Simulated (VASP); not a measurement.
Runs of VASP 6.6.1 on Cs2Ba. The structure is hexagonal, space group P-6m2 (No. 187). Conventional cell: a = 6.397 Å, b = 6.397 Å, c = 3.854 Å, α = 90.00°, β = 90.00°, γ = 120.00°. Cs (site symmetry -6m2) is surrounded by 8 Cs at 3.85 to 4.17 Å and 6 Ba at 4.17 Å. Cs (site symmetry -6m2) is surrounded by 3 Ba at 3.69 Å and 8 Cs at 3.85 to 4.17 Å. Ba (site symmetry -6m2) has 9 Cs at 3.69 to 4.17 Å and 2 Ba at 3.85 Å as nearest neighbours. The cell was built by a generator and needn't be a form met in nature.

```csv
task,level,potentials or basis,spin,cell,k mesh,cutoff (eV),smearing,gap on the mesh (eV),pressure (GPa)
single point,PBE,"VASP PAW PBE potentials, release 64 (Cs_sv, Ba_sv)",off,as given,5 × 5 × 7,520,fermi-dirac 0.05 eV,none,5.3
atomic charges,LDA,"VASP PAW LDA potentials, release 64 (Cs_sv, Ba_sv)","non-collinear, ferrimagnetic start",as given,4 × 4 × 5,520,methfessel-paxton 0.2 eV,none,(a)
relaxation of cell and atoms,PBE,"VASP PAW PBE potentials, release 64 (Cs_sv, Ba_sv)",off,relaxed,5 × 5 × 7,600,methfessel-paxton 0.2 eV,none,0.0
relaxation of the atoms,RPBE,"VASP PAW PBE potentials, release 64 (Cs_sv, Ba_sv)",off,atoms relaxed,5 × 5 × 7,520,methfessel-paxton 0.2 eV,none,6.4
```

Problem. Fill in the values left out.

Solution. (a) 3.1.

Caveats: the PAW data sets were made with another functional, which shifts forces and pressure a little (some runs).

A k mesh can miss the band edges, and the runs leave out spin-orbit coupling on Ba, Cs.

A gap of «none» marks a metal or a gap under the smearing width.

Not every run made on this cell is shown here.

Timing: 4 timed runs behind this (inputs of 3 atoms) needed 23 s to 4.1 min of wall time each, on one MPI rank of Intel Xeon 6975P-C (Granite Rapids). For example: PBE single point, 23 s; RPBE relaxation, 28 s; PBE cell relaxation, 4.1 min. Launch command of the longest: `mpirun -np 1 vasp_std > vasp.out`. The times give a sense of scale, and aren't a controlled comparison. The hosts were shared with other jobs.
